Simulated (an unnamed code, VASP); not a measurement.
# Cross-check of Cd2TeSe between VASP and the unnamed code

Wanted: the spread between two codes on one cell, functional and k mesh. The cell is generated by rule, not measured, and may not be a known phase. The cell is taken from a series of runs on this material, whose earlier steps may have relaxed, scaled, displaced or heated it; both programs get it as it stands.

Main program and level: unnamed code; plane waves, with VASP 6.6.1 beside it; HSE06.

The structure was built from a prototype and need not be the compound's stable phase.

### 1. The starting structure

It takes space group Ima2 (No. 46, orthorhombic). Conventional cell: a = 8.777 Å, b = 8.777 Å, c = 12.437 Å, α = 90.00°, β = 90.00°, γ = 90.00°. Cd has 2 Se at 2.62 to 2.63 Å and 2 Te at 2.75 to 2.76 Å nearest. Nearest to Cd lie 1 Se at 2.60 Å and 3 Te at 2.73 to 2.74 Å. Cd has 3 Se at 2.65 Å and 1 Te at 2.77 Å nearest. Nearest to Te lie 4 Cd at 2.74 to 2.76 Å. Te has 4 Cd at 2.73 to 2.77 Å nearest. Nearest to Se lie 4 Cd at 2.60 to 2.65 Å. It derives from CdTe. Farther neighbours and most contacts between anions are not listed.

### 2. The unnamed code: single point, HSE06

The unnamed code runs on its PAW soft_1 files.

A single point takes one fixed geometry, so differences don't come from the geometry; what else differs is listed under the comparison.

Input file input.yaml:

```yaml
crystal:
  lattice:
    - [0.0, 6.2060258924, -6.2060258924]
    - [6.2186128073, 6.206164282, 0.0001383896]
    - [6.2186128073, -0.0001383896, -6.206164282]
  atoms:
    - { symbol: Cd, position: [0.0087605158, -0.010243389, 0.0100874679] }
    - { symbol: Cd, position: [-0.0052962984, 0.4956254131, 0.0149671836] }
    - { symbol: Cd, position: [0.4947037016, 0.5149671836, -0.0043745869] }
    - { symbol: Cd, position: [0.4913954052, -0.010243389, 0.0100874679] }
    - { symbol: Cd, position: [-0.0086045948, 0.5100874679, 0.489756611] }
    - { symbol: Cd, position: [0.0051191619, 0.0028046504, 0.4869570259] }
    - { symbol: Cd, position: [0.5051191619, -0.0130429741, 0.5028046504] }
    - { symbol: Cd, position: [0.5087605158, 0.5100874679, 0.489756611] }
    - { symbol: Te, position: [0.875934183, 0.374065817, 0.874065817] }
    - { symbol: Te, position: [0.8750805405, 0.8762874894, 0.8735514296] }
    - { symbol: Se, position: [0.3748169723, 0.8780389841, 0.8723270713] }
    - { symbol: Te, position: [0.375934183, 0.374065817, 0.874065817] }
    - { symbol: Se, position: [0.8741895196, 0.8758104804, 0.3758104804] }
    - { symbol: Se, position: [0.8748169723, 0.3723270713, 0.3780389841] }
    - { symbol: Te, position: [0.3750805405, 0.3735514296, 0.3762874894] }
    - { symbol: Se, position: [0.3741895196, 0.8758104804, 0.3758104804] }
kpoints:
  mp_grid: { grid: [2, 2, 2] }
  band_path:
    path:
      - [0.0, 0.0, 0.0]
      - [0.5, 0.0, 0.0]
      - [0.0, 0.5, 0.0]
      - [0.0, 0.0, 0.5]
      - [0.5, 0.5, 0.5]
    npoints: 1
hamiltonian:
  xc: hse06
  pseudopotentials: { kind: paw, paw: { folder: soft_1 } }
scf:
  occupations: { method: fixed }
  n_extra_bands: 9
output:
  eigenvalues: true
  write_density: true
  write_potential: true
  elf: true
  volumetric_format: npy
```

Run with:

```
> dft run input.yaml --threads 4 --pin off --max-ram 17510MiB --backend cpu --events-out ev --progress --plain --runs-dir out
```

Numbers of over 12 decimals in the logs are rounded to 6 here.

The log of the run:

```text
scf.n_extra_bands = 9 over 144 filled bands (N_el = 288.0): the run solves 153 bands
Engine: dft, aarch64-unknown-linux-gnu
Pseudopotentials: kind: paw
Pseudopotential: Cd, paw, valence charge 20, recommended cutoff 420 eV (normal), soft_1/Cd.paw
Pseudopotential: Te, paw, valence charge 16, recommended cutoff 420 eV (normal), soft_1/Te.paw
Pseudopotential: Se, paw, valence charge 16, recommended cutoff 420 eV (normal), soft_1/Se.paw
Functional definition: HSE06
  parameter a = 0.25
  parameter omega = 0.11/bohr
  exchange = pbe_x - a*pbe_x_sr(omega) + a*exact_x_sr(omega)
  correlation = pbe_c
davidson cushion auto → on  (no smearing: the cushion is to keep the highest requested band from converging to the state above it; pin scf.eigensolver.cushion to override)
Crystal: 16 atoms, lattice volume = 479.038 Å³
Basis set: ecut = 420 eV, 9377 PW (Γ)
Bands: 153, of which v1, the nominal top of the filled ones, is band 144 counted from 1 (143 counted from 0)
Symmetry: 4 space group operations
Space group: Ima2 (ITA 46), of the structure as read, at distance tolerance 7.8e-5 Å
k-points: 5 of 8
Non-local potential: Cd, projectors of the file, l = 0: 3, l = 1: 2, l = 2: 2, l = 3: 1
Non-local potential: Te, projectors of the file, l = 0: 2, l = 1: 2, l = 2: 2, l = 3: 1
Non-local potential: Se, projectors of the file, l = 0: 2, l = 1: 2, l = 2: 3, l = 3: 1
PAW form: soft (Blöchl's): semilocal exchange-correlation on the pseudo side does not see the compensation charge
PAW frozen core: Cd, regenerated for the run's functional, and the local potential with it (the file was generated under x = pbe(κ = 0.804, μ = 0.219515), c = pbe(β = 0.066725))
PAW frozen core: Te, regenerated for the run's functional, and the local potential with it (the file was generated under x = pbe(κ = 0.804, μ = 0.219515), c = pbe(β = 0.066725))
PAW frozen core: Se, regenerated for the run's functional, and the local potential with it (the file was generated under x = pbe(κ = 0.804, μ = 0.219515), c = pbe(β = 0.066725))
PAW one-centre angular grid: Cd, 590 points (default); XC on 64 Gauss nodes
PAW one-centre angular grid: Te, 590 points (default); XC on 64 Gauss nodes
PAW one-centre angular grid: Se, 590 points (default); XC on 64 Gauss nodes
Initial density: superposition of atomic densities (chi_scale 0.1, normalization cell, long waves kept (reshape's long-wave potential 0.10 eV rms))
Initial wavefunctions: pseudopotential atomic-orbital guess
Functional: x = pbe(κ = 0.804, μ = 0.219515), c = pbe(β = 0.066725), warm-up for x = pbe(κ = 0.804, μ = 0.219515) + 0.25 (exact − pbe) at short range (hse, ω = 0.207870 Å⁻¹), c = pbe(β = 0.066725); HSE06 as pw.x's `hse` composes it (authors' and Libxc's form: `xc: wpbeh`)
SCF iter   1: F=—  HF=-115843.167247 eV  |F-HF|=—  |Δ(HF+E_count)|=         —  Δρ=4.11e-2  dr2=1.19e1  ethr=1.00e-1  ⟨swp⟩=6.8  Hψ=1999  notcnv=0
preconditioner: auto → none  [insulator: Δε(μ)=0.320 eV  Ē_g=10.145 eV  n_scr=136 (ndim 8)  ℏωp=20.4 eV  f_vac=0.149]
SCF iter   2: F=—  HF=-115840.978526 eV  |F-HF|=—  |Δ(HF+E_count)|=    2.19e0  Δρ=2.00e-2  dr2=2.65e0  ethr=4.15e-3  ⟨swp⟩=5.2  Hψ=2139  notcnv=0
iter 3 solved again at ethr=7.60e-5 eV; its pass at ethr=9.20e-4 eV (dr2=2.19e-1 eV) is discarded
SCF iter   3: F=—  HF=-115840.202431 eV  |F-HF|=—  |Δ(HF+E_count)|=   7.76e-1  Δρ=8.91e-3  dr2=2.20e-1  ethr=7.60e-5  ⟨swp⟩=3.0  Hψ=3740  notcnv=0
SCF iter   4: F=—  HF=-115840.190878 eV  |F-HF|=—  |Δ(HF+E_count)|=   1.16e-2  Δρ=2.35e-3  dr2=3.06e-2  ethr=7.60e-5  ⟨swp⟩=3.0  Hψ=1876  notcnv=0
SCF iter   5: F=—  HF=-115840.182225 eV  |F-HF|=—  |Δ(HF+E_count)|=   8.65e-3  Δρ=4.99e-4  dr2=8.83e-4  ethr=1.06e-5  ⟨swp⟩=3.6  Hψ=2018  notcnv=0
SCF iter   6: F=—  HF=-115840.182755 eV  |F-HF|=—  |Δ(HF+E_count)|=   5.30e-4  Δρ=2.79e-4  dr2=7.57e-4  ethr=3.06e-7  ⟨swp⟩=4.0  Hψ=2491  notcnv=0
SCF iter   7: F=—  HF=-115840.182620 eV  |F-HF|=—  |Δ(HF+E_count)|=   1.35e-4  Δρ=1.09e-4  dr2=7.08e-5  ethr=2.63e-7  ⟨swp⟩=4.0  Hψ=1965  notcnv=0
SCF iter   8: F=-115840.182618 eV  HF=-115840.182618 eV  |F-HF|=3.42e-7  |Δ(HF+E_count)|=   1.83e-6  Δρ=3.93e-5  dr2=6.50e-6  ethr=2.46e-8  ⟨swp⟩=4.0  Hψ=2057  notcnv=0
SCF 1 stopped early in 8 iterations: F = -115840.182618 eV  dr2 = 6.50e-6
  greatest PAW one-centre occupation: 1.000 electrons in one spin orbital (limit 2), on the Cd atom at site 2 (counted from 0), in its partial waves of l = 0
Initial density: handed on by an earlier stage of this run
Initial wavefunctions: those handed on with the density
Functional: x = pbe(κ = 0.804, μ = 0.219515) + 0.25 (exact − pbe) at short range (hse, ω = 0.207870 Å⁻¹), c = pbe(β = 0.066725); HSE06 as pw.x's `hse` composes it (authors' and Libxc's form: `xc: wpbeh`)
[...]
Frozen-core exchange: fock
SCF iter   1: F=—  HF=-115895.073227 eV  |F-HF|=—  |Δ(HF+E_count)|=         —  Δρ=3.96e-5  dr2=6.44e-6  ethr=9.60e-7  ⟨swp⟩=4.0  Hψ=1747  notcnv=0
preconditioner: auto → none  [insulator: Δε(μ)=1.329 eV  Ē_g=11.482 eV  n_scr=136 (ndim 8)  ℏωp=20.4 eV  f_vac=0.185]
SCF iter   2: F=—  HF=-115895.073238 eV  |F-HF|=—  |Δ(HF+E_count)|=   1.04e-5  Δρ=2.10e-5  dr2=3.52e-6  ethr=2.00e-9  ⟨swp⟩=5.0  Hψ=2861  notcnv=0
iter 3 solved again at ethr=4.32e-11 eV; its pass at ethr=1.12e-9 eV (dr2=1.24e-7 eV) is discarded
SCF iter   3: F=—  HF=-115895.073237 eV  |F-HF|=—  |Δ(HF+E_count)|=   8.48e-7  Δρ=7.00e-6  dr2=1.58e-7  ethr=4.32e-11  ⟨swp⟩=3.0  Hψ=3753  notcnv=0
SCF iter   4: F=-115895.073237 eV  HF=-115895.073237 eV  |F-HF|=4.55e-9  |Δ(HF+E_count)|=   2.92e-9  Δρ=2.08e-6  dr2=4.48e-8  ethr=4.32e-11  ⟨swp⟩=3.6  Hψ=2053  notcnv=0
SCF 3 converged in 4 iterations: F = -115895.073237 eV  dr2 = 4.48e-8
hybrid outer 2: dexx = +6.509e-6 eV, tail = 3.47e-7 eV, Δε = 5.48e-3 eV (about 1.88e-4 eV left of the loop's levels)
the search or the solves at the SCF's close seem to have found levels that the self-consistency loop had missed (the run counts 2). By its estimate they hold under 1e-12 electrons; where the run keeps them, the occupations were computed again with them
NSCF: frozen V_eff on 5 k-points
hybrid SCF converged: 2 outer / 10 inner (+8 warm-up), last move |dexx| = 6.51e-6 eV, tail = 3.47e-7 eV
Stability not checked: this state was not tested for a lower state beside it, because the functional holds exact exchange (a hybrid, or Hartree-Fock), whose exchange loop this test does not read (fock_operator; see scf.lower_state_search)
Free energy (F): -115895.073239 eV
Frozen-core exchange: fock
Harris-Foulkes:  -115895.073239 eV  (|F-HF|=4.55e-9)
Internal energy: -115895.073239 eV  (E = F + TS)
E sigma→0 (E₀):  -115895.073239 eV
Fermi energy:    7.550785 eV
--- Per-component energies (eV) ---
  E_band       = -7398.508420
  E_kinetic    = 4668.427114
  E_local      = -49311.096536  (includes V_loc(G=0)·N_el)
  E_nonlocal   = -202.234936
  E_hartree    = 23714.120085
  E_xc         = -1672.920915
  E_vxc        = -1865.059425  (∫ρ·V_xc dr)
  E_exx        = -1161.521179  (= α·E_x^exact, valence–valence)
  E_paw        = -59316.815027  (= ΣΔE_a)
  E_vpaw       = -5793.741904  (= ΣTr[D̂ρ^β])
  E_aug_tail   = 0.001533  (compensation charges beyond the density's cutoff)
  E_ewald      = -32603.210610
  E_core_change = -9.822767  (= ΣΔE_core)
  E_smearing   = -0.000000  (= −TS)
  E_closure    = -0.000000  (closes the sum)
  Σ components = -115895.073239   (vs F -115895.073239, Δ=-1.46e-11)
--- Band table (eV; the first three rows and the last of 5) ---
  k-point 0: bands = [... 140 lower, 6.8134, 7.4472, 7.5156, 7.5508, 8.8796, 9.9944, 10.3299, 10.5039, ... 5 higher]
  k-point 1: bands = [... 140 lower, 6.7241, 6.7342, 7.2314, 7.2463, 10.1929, 10.6690, 11.4269, 11.4436, ... 5 higher]
  k-point 2: bands = [... 140 lower, 6.4866, 6.4947, 6.5141, 6.8490, 11.2476, 11.5051, 11.6148, 11.8230, ... 5 higher]
  k-point 4: bands = [... 140 lower, 6.3764, 6.4286, 6.8108, 6.8751, 11.2842, 11.4235, 11.6453, 11.8019, ... 5 higher]
```

Run time: 5.1 min. Hardware: 4 threads of Arm Neoverse V1, shared host; peak memory 6.1 GiB.

### 3. VASP: single point, HSE06

The same cell, functional and mesh now go to VASP, with its own data sets.

Lines of VASP's logs that name or quote its potential files are left out.

The run reads the wave functions of an earlier VASP run, which isn't shown here.

Input file INCAR:

```
SYSTEM = Cd2TeSe
PREC = Accurate
ENCUT = 400
EDIFF = 1E-06
NELM = 100
ISMEAR = 0
SIGMA = 0.01
LREAL = .FALSE.
ALGO = Normal
LHFCALC = .TRUE.
AEXX = 0.25
GGA = PE
HFSCREEN = 0.208
LASPH = .TRUE.
NBANDS = 89
PRECFOCK = Fast
LORBIT = 11
LWAVE = .FALSE.
LCHARG = .FALSE.
ISIF = 2
```

Input file POSCAR:

```
Cd2TeSe
1.0
    0.0000000000      6.2060258924     -6.2060258924
    6.2186128073      6.2061642820      0.0001383896
    6.2186128073     -0.0001383896     -6.2061642820
Cd Te Se
8 4 4
Direct
    0.0087605158      0.9897566110      0.0100874679
    0.9947037016      0.4956254131      0.0149671836
    0.4947037016      0.5149671836      0.9956254131
    0.4913954052      0.9897566110      0.0100874679
    0.9913954052      0.5100874679      0.4897566110
    0.0051191619      0.0028046504      0.4869570259
    0.5051191619      0.9869570259      0.5028046504
    0.5087605158      0.5100874679      0.4897566110
    0.8759341830      0.3740658170      0.8740658170
    0.8750805405      0.8762874894      0.8735514296
    0.3759341830      0.3740658170      0.8740658170
    0.3750805405      0.3735514296      0.3762874894
    0.3748169723      0.8780389841      0.8723270713
    0.8741895196      0.8758104804      0.3758104804
    0.8748169723      0.3723270713      0.3780389841
    0.3741895196      0.8758104804      0.3758104804
```

Input file KPOINTS:

```
Automatic mesh
0
Gamma
2 2 2
0 0 0
```

Potentials, in the order of the species: Cd, Te and Se (PBE family, release 64).

Run with:

```
> export OMP_NUM_THREADS=3
> mpirun -np 1 vasp_std
```

The log of the run:

```text
[banner, memory and clock lines left out]
running    1 mpi-ranks, on    1 nodes
 distrk:  each k-point on    1 cores,    1 groups
 distr:  one band on    1 cores,    1 groups
 Offloading initialized ...    1 GPUs detected
 POSCAR found type information on POSCAR CdTeSe
 POSCAR found :  3 types and      16 ions
 LDA part: xc-table for (Slater+PW92), standard interpolation
 found WAVECAR, reading the header
 POSCAR, INCAR and KPOINTS ok, starting setup
 FFT: planning ... GRIDC
 FFT: planning ... GRID_SOFT
 FFT: planning ... GRID
 reading WAVECAR
 the WAVECAR file was read successfully
 initial charge from wavefunction
 entering main loop
       N       E                     dE             d eps       ncg     rms          rms(c)
DAV:   1    -0.504677834586E+02   -0.50468E+02   -0.69459E+00   890   0.100E+01    0.190E+01
DAV:   2    -0.505207249806E+02   -0.52942E-01   -0.46489E-01   936   0.354E+00    0.130E+01
DAV:   3    -0.505131251444E+02    0.75998E-02   -0.36072E-02  1035   0.969E-01    0.824E+00
DAV:   4    -0.505108302213E+02    0.22949E-02   -0.32808E-03   977   0.253E-01    0.499E+00
DAV:   5    -0.505101490124E+02    0.68121E-03   -0.71553E-04   944   0.881E-02    0.299E+00
DAV:   6    -0.505099585074E+02    0.19050E-03   -0.15813E-04   951   0.435E-02    0.179E+00
DAV:   7    -0.505098973510E+02    0.61156E-04   -0.35246E-05   945   0.232E-02    0.107E+00
DAV:   8    -0.505098805232E+02    0.16828E-04   -0.12634E-05   799   0.139E-02    0.637E-01
DAV:   9    -0.505098772214E+02    0.33018E-05   -0.41237E-06   767   0.817E-03    0.379E-01
DAV:  10    -0.505098777860E+02   -0.56465E-06   -0.14303E-06   623   0.497E-03
   1 F= -.50509878E+02 E0= -.50509878E+02  d E =-.330326E-12
```

[end of part 1 of 2]

[Lines on the potential files, build, host, timing and source positions are cut from VASP's logs without a mark.]

[Logs are printed without paths, hosts, clocks, repeated set-up lines and the standing remarks that a program may print on its own settings, such as how far it seeks lower states.]

[Hosts, paths, dates, database ids (printed as entryN), source tags and the programs' standing remarks are cut or masked in the printed files.]

[VASP runs that did not converge can be left out without a line of their own.]
